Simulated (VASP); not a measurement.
# Be2Sn: band edges, masses and strain, part 2 of 3

Wanted: where the band edges of Be2Sn lie, how heavy the carriers are and how strain moves the gap. The cell is generated by rule, not measured, and may not be a known phase.

VASP 6.6.1, plane waves and PAW; the level of theory is named at each step.

So far. Step 3 (Bands on a dense mesh): At 4.5 GPa the cell is away from the equilibrium volume of this level: left free, it would expand.

The structure was built from a prototype and need not be the compound's stable phase.

## (4) Bands with spin-orbit coupling

This step: PBEsol, spin-orbit coupling; plane waves and PAW (Sn_d, Be); invented cell (VASP 6.6.1).

Spin-orbit coupling can split and shift the band edges, more so for heavy elements, so the bands are solved again with spinors.

File INCAR:

```
SYSTEM = Be2Sn
PREC = Accurate
ENCUT = 400
EDIFF = 1E-06
NELM = 100
ISMEAR = 0
SIGMA = 0.02
LREAL = .FALSE.
ALGO = Normal
GGA = PS
LNONCOLLINEAR = .TRUE.
MAGMOM = 0 0 0 0 0 0 0 0 0
NBANDS = 30
GGA_COMPAT = .FALSE.
LASPH = .TRUE.
LSORBIT = .TRUE.
LORBIT = 11
LWAVE = .FALSE.
LCHARG = .FALSE.
KPAR = 4
ISIF = 2
```

File POSCAR:

```
Be2Sn
1.0
    0.0000000000      2.8306300000      2.8306300000
    2.8306300000      0.0000000000      2.8306300000
    2.8306300000      2.8306300000      0.0000000000
Sn Be
1 2
Direct
    0.0000000000      0.0000000000      0.0000000000
    0.2500000000      0.2500000000      0.2500000000
    0.7500000000      0.7500000000      0.7500000000
```

File KPOINTS:

```
Automatic mesh
0
Gamma
8 8 8
0 0 0
```

File KPOINTS_OPT:

```
Line mode
16
Line-mode
Reciprocal
  0.00000000   0.00000000   0.00000000 GAMMA
  0.50000000   0.00000000   0.50000000 X

  0.50000000   0.00000000   0.50000000 X
  0.50000000   0.25000000   0.75000000 W

  0.50000000   0.25000000   0.75000000 W
  0.37500000   0.37500000   0.75000000 K

  0.37500000   0.37500000   0.75000000 K
  0.00000000   0.00000000   0.00000000 GAMMA

  0.00000000   0.00000000   0.00000000 GAMMA
  0.50000000   0.50000000   0.50000000 L

  0.50000000   0.50000000   0.50000000 L
  0.62500000   0.25000000   0.62500000 U

  0.62500000   0.25000000   0.62500000 U
  0.50000000   0.25000000   0.75000000 W

  0.50000000   0.25000000   0.75000000 W
  0.50000000   0.50000000   0.50000000 L

  0.50000000   0.50000000   0.50000000 L
  0.37500000   0.37500000   0.75000000 K

  0.62500000   0.25000000   0.62500000 U
  0.50000000   0.00000000   0.50000000 X
```

The projector-augmented-wave data sets are Sn_d and Be (PBE family, release 64).

On the command line:

```bash
$ mpirun -np 4 vasp_ncl
```

Log:

```text
[... set-up lines as in an earlier step ...]
 entering main loop
       N       E                     dE             d eps       ncg     rms          rms(c)
DAV:   1     0.132396837046E+03    0.13240E+03   -0.72343E+03  1810   0.135E+03
DAV:   2     0.535347711169E+01   -0.12704E+03   -0.12189E+03  1764   0.379E+02
DAV:   3    -0.103118190873E+02   -0.15665E+02   -0.15448E+02  2114   0.121E+02
DAV:   4    -0.108628800686E+02   -0.55106E+00   -0.54959E+00  2124   0.249E+01
DAV:   5    -0.108802709763E+02   -0.17391E-01   -0.17387E-01  2460   0.429E+00    0.419E+00
DAV:   6    -0.107803476349E+02    0.99923E-01   -0.71995E-02  2422   0.448E+00    0.231E+00
DAV:   7    -0.107400121761E+02    0.40335E-01   -0.33805E-02  2454   0.272E+00    0.120E+00
DAV:   8    -0.107378506692E+02    0.21615E-02   -0.18892E-03  2026   0.375E-01    0.154E-01
DAV:   9    -0.107375781131E+02    0.27256E-03   -0.10914E-03  2352   0.469E-01    0.520E-02
DAV:  10    -0.107376342494E+02   -0.56136E-04   -0.73063E-05  2138   0.622E-02    0.526E-03
DAV:  11    -0.107376359643E+02   -0.17150E-05   -0.38954E-06  2242   0.206E-02    0.320E-03
DAV:  12    -0.107376361599E+02   -0.19557E-06   -0.78109E-07  1654   0.684E-03
   1 F= -.10737636E+02 E0= -.10737342E+02  d E =-.589230E-03  mag=    -0.0000    -0.0000     0.0000
 Start KPOINTS_OPT (optional k-point list driver)
k-point batch [1-29\160]
       N       E                     dE             ncg
DAV:   1     0.724963143651E+03   -0.10486E+05     1852
DAV:   2    -0.297163470421E+04   -0.36966E+04     1752
DAV:   3    -0.344554106930E+04   -0.47391E+03     2206
DAV:   4    -0.346271633759E+04   -0.17175E+02     2112
DAV:   5    -0.346327374638E+04   -0.55741E+00     2642
DAV:   6    -0.346328009650E+04   -0.63501E-02     2270
DAV:   7    -0.346328033590E+04   -0.23939E-03     2660
DAV:   8    -0.346328033841E+04   -0.25091E-05     1950
DAV:   9    -0.346328033853E+04   -0.12481E-06     1484
[...]
k-point batch [146-160\160]
       N       E                     dE             ncg
DAV:   1     0.755744164613E+04   -0.79642E+04      936
DAV:   2     0.559753197384E+04   -0.19599E+04      906
DAV:   3     0.535618274745E+04   -0.24135E+03     1118
DAV:   4     0.534775066215E+04   -0.84321E+01     1154
DAV:   5     0.534748249273E+04   -0.26817E+00     1386
DAV:   6     0.534748009761E+04   -0.23951E-02     1210
DAV:   7     0.534747995079E+04   -0.14682E-03     1402
DAV:   8     0.534747994972E+04   -0.10717E-05     1066
DAV:   9     0.534747994966E+04   -0.53586E-07      846
```

Wall time 42 s (4 MPI ranks of AMD EPYC 9R45, shared host); peak memory 1 GiB; 2.8 min of CPU time.

Parts of OUTCAR (step 4):

```text
The static configuration has the point symmetry O_h .

 Found     29 irreducible k-points:

   k-points           NKPTS =     29   k-points in BZ     NKDIM =     29   number of bands    NBANDS=     30

   NELECT =      18.0000    total number of electrons

 E-fermi :   7.6418

 k-point     1 :       0.0000    0.0000    0.0000
  band No.  band energies     occupation
    ...
      8     -13.5881      1.00000
      9     -13.5881      1.00000
     10     -13.5881      1.00000
     11      -4.1855      1.00000
     12      -4.1855      1.00000
     13       8.2190      0.00000
     14       8.2190      0.00000
     15       8.3554      0.00000
     16       8.3554      0.00000
     17       8.3554      0.00000
    ...

 k-point     2 :       0.1250    0.0000    0.0000
  band No.  band energies     occupation
    ...
     14       6.0464      1.00000
     15       7.4376      1.00000
     16       7.4376      1.00000
     17       7.6293      0.81103
     18       7.6293      0.81102
     19       9.3501      0.00000
     20       9.3501      0.00000
     21       9.5631      0.00000
     22       9.5631      0.00000
     23       9.8164      0.00000
    ...

  Total        1.2472538      1.2472538      1.2472538      0.0000000      0.0000000      0.0000000
  in kB       44.0540786     44.0540786     44.0540786      0.0000000      0.0000000      0.0000000
  external PRESSURE =      44.0540786 kB  Pullay stress =       0.0000000 kB

 POSITION                                       TOTAL-FORCE (eV/Angst)
 -----------------------------------------------------------------------------------
      0.00000      0.00000      0.00000        -0.000000      0.000000     -0.000000
      1.41532      1.41532      1.41532         0.000000      0.000000      0.000000
      4.24595      4.24595      4.24595        -0.000000     -0.000000     -0.000000
 -----------------------------------------------------------------------------------
    total drift:                               -0.000000      0.000000      0.000000

  FREE ENERGIE OF THE ION-ELECTRON SYSTEM (eV)
  ---------------------------------------------------
  free  energy   TOTEN  =       -10.7376361599 eV

  energy  without entropy=      -10.7370469303  energy(sigma->0) =      -10.73734155

 Spin-Orbit-Coupling matrix elements
 Ion:    1  E_soc:     -0.1132761
 Ion:    2  E_soc:     -0.0000063
 Ion:    3  E_soc:     -0.0000063

 total charge
# of ion       s       p       d       tot
------------------------------------------
    1        1.098   1.664   9.980  12.742
    2        0.370   0.562   0.000   0.932
    3        0.370   0.562   0.000   0.932
--------------------------------------------------
tot          1.838   2.787   9.980  14.605

 magnetization (x)
# of ion       s       p       d       tot
------------------------------------------
    1        0.000  -0.000   0.000   0.000
    2       -0.000   0.000   0.000  -0.000
    3       -0.000   0.000   0.000  -0.000
--------------------------------------------------
tot         -0.000  -0.000   0.000  -0.000

 magnetization (y)
# of ion       s       p       d       tot
------------------------------------------
    1        0.000  -0.000  -0.000  -0.000
    2        0.000   0.000   0.000   0.000
    3        0.000   0.000   0.000   0.000
--------------------------------------------------
tot          0.000  -0.000  -0.000  -0.000

 magnetization (z)
# of ion       s       p       d       tot
------------------------------------------
    1        0.000  -0.000  -0.000   0.000
    2       -0.000   0.000   0.000  -0.000
    3       -0.000   0.000   0.000  -0.000
--------------------------------------------------
tot         -0.000   0.000  -0.000  -0.000

[... 7 parts as in an earlier step ...]

[... 5 further parts left out ...]
```

LASPH is switched on together with spin-orbit coupling, so the change from the scalar run holds both.

This step gave:

- SCF cycles: 12
- bands: 30
- irreducible k-points: 29
- free energy (TOTEN): -10.74 eV
- energy at zero smearing: -10.74 eV
- Fermi energy: 7.642 eV
- pressure: 4.405 GPa

The spin moment in the PAW sphere vanishes on all atoms.

On-site spin-orbit energy by atom:

| atom | on-site spin-orbit energy (eV) |
| --- | --- |
| Sn1 | -0.113 |
| Be2 | 0.000 |
| Be3 | 0.000 |

The electronic bands at the labelled points (eV, zero at the Fermi level; # counts the bands kept):

| point | #3 | #4 | #5 | #6 | #7 | #8 | #9 | #10 |
| --- | --- | --- | --- | --- | --- | --- | --- | --- |
| Γ | 0.58 | 0.58 | 0.71 | 0.71 | 0.71 | 0.71 | 0.76 | 0.76 |
| 0.53 of the way | -3.12 | -3.12 | -2.77 | -2.77 | -2.64 | -2.64 | 0.01 | 0.01 |
| X | -6.49 | -6.49 | -3.93 | -3.93 | -3.73 | -3.73 | -0.35 | -0.35 |
| 0.47 of the way | -6.27 | -6.27 | -4.47 | -4.47 | -4.24 | -4.24 | 0.58 | 0.58 |
| W | -5.62 | -5.62 | -5.44 | -5.44 | -4.72 | -4.72 | 2.87 | 2.87 |
| 0.47 of the way | -5.87 | -5.87 | -5.44 | -5.44 | -4.07 | -4.07 | 1.42 | 1.42 |
| K | -6.00 | -6.00 | -5.54 | -5.54 | -3.26 | -3.26 | 0.31 | 0.31 |
| 0.47 of the way | -4.30 | -4.30 | -3.65 | -3.65 | -0.87 | -0.87 | 1.82 | 1.82 |
| Γ | 0.58 | 0.58 | 0.71 | 0.71 | 0.71 | 0.71 | 0.76 | 0.76 |
| 0.53 of the way | -4.36 | -4.36 | -1.03 | -1.03 | -0.78 | -0.78 | 1.93 | 1.93 |
| L | -7.17 | -7.17 | -1.54 | -1.54 | -1.26 | -1.26 | 1.41 | 1.41 |
| 0.47 of the way | -6.84 | -6.84 | -3.38 | -3.38 | -2.24 | -2.24 | 0.98 | 0.98 |
| U | -6.00 | -6.00 | -5.54 | -5.54 | -3.26 | -3.26 | 0.31 | 0.31 |
| 0.53 of the way | -5.87 | -5.87 | -5.44 | -5.44 | -4.07 | -4.07 | 1.42 | 1.42 |
| W | -5.62 | -5.62 | -5.44 | -5.44 | -4.72 | -4.72 | 2.87 | 2.87 |
| 0.53 of the way | -6.73 | -6.73 | -3.63 | -3.63 | -2.74 | -2.74 | 1.79 | 1.79 |
| L | -7.17 | -7.17 | -1.54 | -1.54 | -1.26 | -1.26 | 1.41 | 1.41 |
| 0.47 of the way | -6.84 | -6.84 | -3.38 | -3.38 | -2.24 | -2.24 | 0.98 | 0.98 |
| K | -6.00 | -6.00 | -5.54 | -5.54 | -3.26 | -3.26 | 0.31 | 0.31 |
| jump to U | -6.00 | -6.00 | -5.54 | -5.54 | -3.26 | -3.26 | 0.31 | 0.31 |
| 0.47 of the way | -6.34 | -6.34 | -4.63 | -4.63 | -3.66 | -3.66 | -0.01 | -0.01 |
| X | -6.49 | -6.49 | -3.93 | -3.93 | -3.73 | -3.73 | -0.35 | -0.35 |

Of the projections kept (Sn, Be), the largest for each band there; the rest of the weight can lie on other orbitals:

| point | #3 | #4 | #5 | #6 | #7 | #8 | #9 | #10 |
| --- | --- | --- | --- | --- | --- | --- | --- | --- |
| Γ | Sn 0.85 | Sn 0.85 | Be 0.76 | Be 0.76 | Be 0.76 | Be 0.76 | Be 0.76 | Be 0.76 |
| X | Be 0.53 | Be 0.53 | Sn 0.55 | Sn 0.55 | Sn 0.53 | Sn 0.53 | Be 0.77 | Be 0.77 |
| W | Be 0.51 | Be 0.51 | Be 0.52 | Be 0.52 | Sn 0.52 | Sn 0.52 | Be 0.77 | Be 0.77 |
| K | Be 0.52 | Be 0.52 | Sn 0.50 | Sn 0.50 | Sn 0.55 | Sn 0.55 | Be 0.68 | Be 0.68 |
| Γ | Sn 0.85 | Sn 0.85 | Be 0.76 | Be 0.76 | Be 0.76 | Be 0.76 | Be 0.76 | Be 0.76 |
| L | Be 0.52 | Be 0.52 | Sn 0.63 | Sn 0.63 | Sn 0.61 | Sn 0.61 | Be 0.74 | Be 0.74 |

## (5) Orbitals for bands with HSE06

This step: PBE; plane waves and PAW (Sn_d, Be); invented cell (VASP 6.6.1).

The hybrid starts from PBE orbitals, which saves many expensive cycles.

File INCAR:

```
SYSTEM = Be2Sn
PREC = Accurate
ENCUT = 400
EDIFF = 1E-05
NELM = 100
ISMEAR = 0
SIGMA = 0.02
LREAL = .FALSE.
ALGO = Normal
GGA = PE
NBANDS = 15
LORBIT = 11
LWAVE = .TRUE.
LCHARG = .FALSE.
KPAR = 4
```

POSCAR is that of step 4.

File KPOINTS:

```
Automatic mesh
0
Gamma
4 4 4
0 0 0
```

On the command line:

```bash
$ mpirun -np 4 vasp_std
```

Log:

```text
[banner, memory and clock lines left out]
running    4 mpi-ranks, on    1 nodes
 distrk:  each k-point on    1 cores,    4 groups
 distr:  one band on    1 cores,    1 groups

 POSCAR found type information on POSCAR SnBe
 POSCAR found :  2 types and       3 ions
 LDA part: xc-table for (Slater+PW92), standard interpolation
 POSCAR, INCAR and KPOINTS ok, starting setup
 FFT: planning ... GRIDC
 FFT: planning ... GRID_SOFT
 FFT: planning ... GRID
 WAVECAR not read
 entering main loop
       N       E                     dE             d eps       ncg     rms          rms(c)
DAV:   1     0.901261679010E+02    0.90126E+02   -0.77528E+03   240   0.129E+03
DAV:   2    -0.303887458595E+01   -0.93165E+02   -0.90361E+02   268   0.298E+02
DAV:   3    -0.948111846740E+01   -0.64422E+01   -0.64309E+01   317   0.742E+01
DAV:   4    -0.963934344751E+01   -0.15822E+00   -0.15820E+00   289   0.131E+01
DAV:   5    -0.964422693670E+01   -0.48835E-02   -0.48834E-02   298   0.217E+00    0.399E+00
DAV:   6    -0.954807736440E+01    0.96150E-01   -0.74097E-02   325   0.423E+00    0.223E+00
DAV:   7    -0.951459484174E+01    0.33483E-01   -0.44500E-02   318   0.300E+00    0.264E-01
DAV:   8    -0.951464271314E+01   -0.47871E-04   -0.50721E-03   282   0.869E-01    0.820E-02
DAV:   9    -0.951488447512E+01   -0.24176E-03   -0.33235E-04   296   0.137E-01    0.124E-02
DAV:  10    -0.951490530148E+01   -0.20826E-04   -0.30183E-05   267   0.507E-02    0.476E-03
DAV:  11    -0.951490829587E+01   -0.29944E-05   -0.49439E-06   253   0.197E-02
   1 F= -.95149083E+01 E0= -.95149083E+01  d E =-.782621E-33
 writing wavefunctions
```

Wall time 1.6 s (4 MPI ranks); peak memory 0.48 GiB.

Parts of OUTCAR (step 5):

```text
   k-points           NKPTS =      8   k-points in BZ     NKDIM =      8   number of bands    NBANDS=     15

   NELECT =      18.0000    total number of electrons

 E-fermi :   7.4891

 k-point     1 :       0.0000    0.0000    0.0000
  band No.  band energies     occupation
    ...
      2     -14.0593      2.00000
      3     -14.0593      2.00000
      4     -13.9508      2.00000
      5     -13.9508      2.00000
      6      -4.0689      2.00000
      7       8.4287      0.00000
      8       8.4287      0.00000
      9       8.4287      0.00000
     10       8.7954      0.00000
     11       8.7955      0.00000
    ...

  Total        1.8088550      1.8088550      1.8088550     -0.0000000     -0.0000000     -0.0000000
  in kB       63.8903145     63.8903145     63.8903145     -0.0000000     -0.0000000     -0.0000000
  external PRESSURE =      63.8903145 kB  Pullay stress =       0.0000000 kB

  FREE ENERGIE OF THE ION-ELECTRON SYSTEM (eV)
  ---------------------------------------------------
  free  energy   TOTEN  =        -9.5149082959 eV

  energy  without entropy=       -9.5149082959  energy(sigma->0) =       -9.51490830

[... 7 parts as in an earlier step ...]

[... 10 further parts left out ...]
```

The k-mesh is coarse for a metal.

Numbers from this step:

| Item | Value |
| --- | --- |
| SCF cycles | 11 |
| bands | 15 |
| irreducible k-points | 8 |
| free energy (TOTEN) | -9.515 eV |
| Fermi energy | 7.489 eV |
| pressure | 6.389 GPa |

The run ends at a pressure of 6.39 GPa.

(Part 2 of 3 ends here.)

[Lines on the potential files, build, host, timing and source positions are cut from VASP's logs without a mark.]

[Logs are printed without paths, hosts, clocks, repeated set-up lines and the standing remarks that a program may print on its own settings, such as how far it seeks lower states.]

[Hosts, paths, dates, database ids (printed as entryN), source tags and the programs' standing remarks are cut or masked in the printed files.]

[In band tables of VASP the shares of atoms and orbitals are scaled to a sum of 1 inside the atoms' spheres.]
